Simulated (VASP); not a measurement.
Computed with PBEsol GGA, VASP's PBE PAW potentials (set 64) (plane waves; VASP).

VASP input:

### KPOINTS
```
Automatic mesh
0
Gamma
5 7 7
0 0 0
```

File POSCAR:
```
BAs
1
    4.6776614848     0.0000000000     0.0000000000
    0.0000000000     3.3806398473     0.0000000000
    0.0000000000     0.0000000000     3.3955986459
B As
2 2
Direct
  0.0002237419   0.0000000000   0.0000000000
  0.5002237419   0.5000000000   0.5000000000
  0.2497762581   0.0000000000   0.5000000000
  0.7497762581   0.5000000000   1.0000000000
```

**INCAR**
```
SYSTEM = BAs
PREC = Accurate
ENCUT = 620
EDIFF = 1E-6
NELM = 100
ALGO = Normal
LREAL = .FALSE.
LASPH = .TRUE.
ISMEAR = 0
SIGMA = 0.05
GGA = PS
LMAXMIX = 4
LWAVE = .FALSE.
LCHARG = .FALSE.
IBRION = 2
ISIF = 3
NSW = 30
EDIFFG = -0.01
LATTICE_CONSTRAINTS = .FALSE. .FALSE. .TRUE.
```

POTCAR, in this order: B As (PBE.64 set). Program: vasp_std.

Output of the run:

### OSZICAR
```
       N       E                     dE             d eps       ncg     rms          rms(c)
DAV:   1     0.518057603293E+02    0.51806E+02   -0.77822E+03  1152   0.136E+03
DAV:   2    -0.220772327191E+02   -0.73883E+02   -0.67490E+02  1600   0.185E+02
DAV:   3    -0.256148014840E+02   -0.35376E+01   -0.35021E+01  1480   0.429E+01
DAV:   4    -0.256589455457E+02   -0.44144E-01   -0.44073E-01  1460   0.464E+00
DAV:   5    -0.256596931476E+02   -0.74760E-03   -0.74699E-03  1480   0.503E-01    0.700E+00
DAV:   6    -0.245470286404E+02    0.11127E+01   -0.21105E+00  1368   0.874E+00    0.353E+00
DAV:   7    -0.244058479746E+02    0.14118E+00   -0.37047E-01  1624   0.372E+00    0.126E+00
DAV:   8    -0.243866856409E+02    0.19162E-01   -0.33911E-02  1444   0.130E+00    0.167E-01
DAV:   9    -0.243868208232E+02   -0.13518E-03   -0.14534E-03  1400   0.296E-01    0.709E-02
DAV:  10    -0.243869331077E+02   -0.11228E-03   -0.34909E-04  1460   0.115E-01    0.245E-02
DAV:  11    -0.243869359225E+02   -0.28148E-05   -0.36094E-05  1496   0.457E-02    0.150E-02
DAV:  12    -0.243869352498E+02    0.67269E-06   -0.30705E-06  1412   0.115E-02
   1 F= -.24386935E+02 E0= -.24386935E+02  d E =-.243869E+02
```

OUTCAR:
```
------------------------ aborting loop because EDIFF is reached ----------------------------------------
  FORCE on cell =-STRESS in cart. coord.  units (eV):
  Direction    XX          YY          ZZ          XY          YZ          ZX
  --------------------------------------------------------------------------------------
  Total        1.7880733      0.4471934      0.0061857      0.0000000      0.0000000      0.0000000
  in kB       53.3521406     13.3432601      0.1845666      0.0000000      0.0000000      0.0000000
  external PRESSURE =      22.2933224 kB  Pullay stress =       0.0000000 kB
  volume of cell :       53.70
      direct lattice vectors                 reciprocal lattice vectors
     4.677661485  0.000000000  0.000000000     0.213782037  0.000000000  0.000000000
     0.000000000  3.380639847  0.000000000     0.000000000  0.295801992  0.000000000
     0.000000000  0.000000000  3.395598646     0.000000000  0.000000000  0.294498881
  FREE ENERGIE OF THE ION-ELECTRON SYSTEM (eV)
  ---------------------------------------------------
  free  energy   TOTEN  =       -24.3869352498 eV

  energy  without entropy=      -24.3869352498  energy(sigma->0) =      -24.38693525

 reached required accuracy - stopping structural energy minimisation
```
(Selected blocks of OUTCAR.)

The compound is BAs in the zinc blende structure. This cell is a film held at an in-plane strain of -2 % and +0 %.
